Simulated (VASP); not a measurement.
Output of a VASP run:

OSZICAR:
```
       N       E                     dE             d eps       ncg     rms          rms(c)
DAV:   1     0.226979043210E+03    0.22698E+03   -0.11953E+04  9496   0.158E+03
DAV:   2     0.933578521436E+01   -0.21764E+03   -0.21635E+03  9920   0.453E+02
DAV:   3    -0.167247448274E+02   -0.26061E+02   -0.25877E+02 18624   0.129E+02
DAV:   4    -0.177737660708E+02   -0.10490E+01   -0.10485E+01  9712   0.267E+01
DAV:   5    -0.178309068608E+02   -0.57141E-01   -0.57136E-01 15744   0.436E+00    0.115E+01
DAV:   6    -0.156239264561E+02    0.22070E+01   -0.86931E+00 11384   0.335E+01    0.282E+00
DAV:   7    -0.156091678581E+02    0.14759E-01   -0.75163E-01 14280   0.716E+00    0.200E+00
DAV:   8    -0.156296448177E+02   -0.20477E-01   -0.19832E-01 11224   0.602E+00    0.688E-01
DAV:   9    -0.156206893638E+02    0.89555E-02   -0.51316E-02 11784   0.258E+00    0.447E-02
DAV:  10    -0.156208479924E+02   -0.15863E-03   -0.17159E-03 14976   0.330E-01    0.734E-02
DAV:  11    -0.156208941790E+02   -0.46187E-04   -0.13640E-04 11008   0.963E-02    0.191E-02
DAV:  12    -0.156208850579E+02    0.91211E-05   -0.28389E-05 12848   0.358E-02    0.493E-03
DAV:  13    -0.156208854396E+02   -0.38167E-06   -0.63591E-07  7064   0.979E-03
   1 F= -.15620885E+02 E0= -.15621148E+02  d E =0.788219E-03
```

**OUTCAR**
```
------------------------ aborting loop because EDIFF is reached ----------------------------------------
  FORCE on cell =-STRESS in cart. coord.  units (eV):
  Direction    XX          YY          ZZ          XY          YZ          ZX
  --------------------------------------------------------------------------------------
  Total       -1.4685644     -1.2609205     -0.1788020     -0.0596746      0.0000000      0.0000000
  in kB      -65.3814315    -56.1369929     -7.9603790     -2.6567509      0.0000000      0.0000000
  external PRESSURE =     -43.1596011 kB  Pullay stress =       0.0000000 kB
  volume of cell :       35.99
      direct lattice vectors                 reciprocal lattice vectors
     1.517453000 -2.604535000  0.000000000     0.329499497 -0.191972847  0.000000000
     1.517453000  2.604535000  0.000000000     0.329499497  0.191972847  0.000000000
     0.000000000  0.000000000  4.552749000     0.000000000  0.000000000  0.219647514
 POSITION                                       TOTAL-FORCE (eV/Angst)
 -----------------------------------------------------------------------------------
      1.51745      0.86818      1.13819         0.037243      0.027147      0.000000
      1.53854     -0.86818      3.41456        -0.037243     -0.027147     -0.000000
 -----------------------------------------------------------------------------------
    total drift:                               -0.000024     -0.000040     -0.000000
  FREE ENERGIE OF THE ION-ELECTRON SYSTEM (eV)
  ---------------------------------------------------
  free  energy   TOTEN  =       -15.6208854396 eV

  energy  without entropy=      -15.6216736586  energy(sigma->0) =      -15.62114818
```
(Selected blocks of OUTCAR.)

**POSCAR**
```
Ti
1
    1.5174530000    -2.6045350000     0.0000000000
    1.5174530000     2.6045350000     0.0000000000
    0.0000000000     0.0000000000     4.5527490000
Ti
2
Direct
  0.3333330000   0.6666670000   0.2500000000
  0.6736160000   0.3402820000   0.7500000000
```

### Question
Reconstruct the remaining input files.

### Answer
Several could match; the one computed here: the input of the run itself, PBE GGA, plane waves, VASP's PBE PAW potentials (set 64).

KPOINTS:
```
Automatic mesh
0
Gamma
12 12 7
0 0 0
```

### INCAR
```
! general
SYSTEM  = Ti
PREC    = Accurate
ENCUT   = 400
LREAL   = F
LASPH   = T

! electronic loop
EDIFF   = 1E-6
NELM    = 100
ALGO    = Normal
LMAXMIX = 4

! smearing
ISMEAR  = 1
SIGMA   = 0.1

! functional
GGA     = PE

! ions
ISIF    = 2

! output
LWAVE   = F
LCHARG  = F
```

POTCAR, in this order: Ti_sv (PBE.64 set). Program: vasp_std.

The compound is Ti in the hcp structure. The cell was not relaxed at this level, atoms are displaced from their ideal sites.
